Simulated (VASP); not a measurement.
Output of a VASP run:

### OSZICAR
```
       N       E                     dE             d eps       ncg     rms          rms(c)
DAV:   1     0.113453424590E+03    0.11345E+03   -0.72215E+03  1828   0.124E+03
DAV:   2     0.401664570364E+01   -0.10944E+03   -0.10649E+03  1858   0.323E+02
DAV:   3    -0.828911120062E+01   -0.12306E+02   -0.11993E+02  2254   0.116E+02
DAV:   4    -0.871702469058E+01   -0.42791E+00   -0.42726E+00  2106   0.241E+01
DAV:   5    -0.873324667440E+01   -0.16222E-01   -0.16221E-01  2766   0.435E+00    0.349E+00
DAV:   6    -0.846721923204E+01    0.26603E+00   -0.26040E-01  2142   0.225E+00    0.193E+00
DAV:   7    -0.838911284298E+01    0.78106E-01   -0.20318E-01  2114   0.315E+00    0.104E+00
DAV:   8    -0.838909224368E+01    0.20599E-04   -0.10456E-02  2166   0.102E+00    0.392E-01
DAV:   9    -0.838886497537E+01    0.22727E-03   -0.33135E-03  2276   0.842E-01    0.774E-02
DAV:  10    -0.838879363630E+01    0.71339E-04   -0.51789E-04  2200   0.375E-01    0.347E-02
DAV:  11    -0.838880420551E+01   -0.10569E-04   -0.29059E-05  2434   0.516E-02    0.127E-02
DAV:  12    -0.838880568230E+01   -0.14768E-05   -0.14919E-06  1908   0.118E-02    0.465E-03
DAV:  13    -0.838880688632E+01   -0.12040E-05   -0.17096E-06  1654   0.112E-02    0.982E-04
DAV:  14    -0.838880688406E+01    0.22669E-08   -0.47054E-08  1094   0.362E-03
   1 F= -.83888069E+01 E0= -.83886008E+01  d E =-.412128E-03  mag=    -0.0000     0.0000    -0.0000
       N       E                     dE             ncg
       N       E                     dE             ncg
```

OUTCAR:
```
------------------------ aborting loop because EDIFF is reached ----------------------------------------
  FORCE on cell =-STRESS in cart. coord.  units (eV):
  Direction    XX          YY          ZZ          XY          YZ          ZX
  --------------------------------------------------------------------------------------
  Total       -0.0108267     -0.0108267     -0.0108267      0.0000000      0.0000000      0.0000000
  in kB       -0.2264393     -0.2264393     -0.2264393      0.0000000      0.0000000      0.0000000
  external PRESSURE =      -0.2264393 kB  Pullay stress =       0.0000000 kB
  volume of cell :       76.60
      direct lattice vectors                 reciprocal lattice vectors
     0.000000000  3.370870985  3.370870985    -0.148329616  0.148329616  0.148329616
     3.370870985  0.000000000  3.370870985     0.148329616 -0.148329616  0.148329616
     3.370870985  3.370870985  0.000000000     0.148329616  0.148329616 -0.148329616
  FREE ENERGIE OF THE ION-ELECTRON SYSTEM (eV)
  ---------------------------------------------------
  free  energy   TOTEN  =        -8.3888068841 eV

  energy  without entropy=       -8.3883947556  energy(sigma->0) =       -8.38860082

 Ion:    1  E_soc:     -0.0000949

 Ion:    2  E_soc:     -0.0000949

 Ion:    3  E_soc:     -0.1158697
```
(Selected blocks of OUTCAR.)

### POSCAR
```
Mg2Sn
1
    0.0000000000     3.3708709847     3.3708709847
    3.3708709847     0.0000000000     3.3708709847
    3.3708709847     3.3708709847     0.0000000000
Mg Sn
2 1
Direct
  0.2500000000   0.2500000000   0.2500000000
  0.7500000000   0.7500000000   0.7500000000
  0.0000000000   0.0000000000   0.0000000000
```

Problem. Reconstruct the remaining input files.

Solution. One answer among several that fit: the input of the run itself, PBEsol GGA with spin-orbit coupling, plane waves, VASP's PBE PAW potentials (set 64).

**INCAR**
```
LMAXMIX  =  4
LSORBIT  =  .TRUE.
LASPH  =  .TRUE.   ! aspherical one-centre terms
MAGMOM  =  0 0 0 0 0 0 0 0 0
NELM  =  100
ENCUT  =  400   ! plane-wave cut-off (eV)
ALGO  =  Normal
GGA_COMPAT  =  .FALSE.
GGA  =  PS
LCHARG  =  .FALSE.
LREAL  =  .FALSE.
SYSTEM  =  Mg2Sn
PREC  =  Accurate
SIGMA  =  0.05   ! width (eV)
ISMEAR  =  0   ! Gaussian
LWAVE  =  .FALSE.
EDIFF  =  1E-6
```

KPOINTS:
```
K-points
0
gamma
  9 9 9
```

KPOINTS_OPT:
```
k-points along high-symmetry lines
8
Line-mode
Reciprocal
  0.000000   0.000000   0.000000 ! GAMMA
  0.500000   0.000000   0.500000 ! X

  0.500000   0.000000   0.500000 ! X
  0.625000   0.250000   0.625000 ! U

  0.375000   0.375000   0.750000 ! K
  0.000000   0.000000   0.000000 ! GAMMA

  0.000000   0.000000   0.000000 ! GAMMA
  0.500000   0.500000   0.500000 ! L

  0.500000   0.500000   0.500000 ! L
  0.500000   0.250000   0.750000 ! W

  0.500000   0.250000   0.750000 ! W
  0.500000   0.000000   0.500000 ! X
```

POTCAR, in this order: Mg Sn_d (PBE.64 set). Program: vasp_ncl.

The compound is Mg2Sn in the antifluorite structure. It was relaxed first.
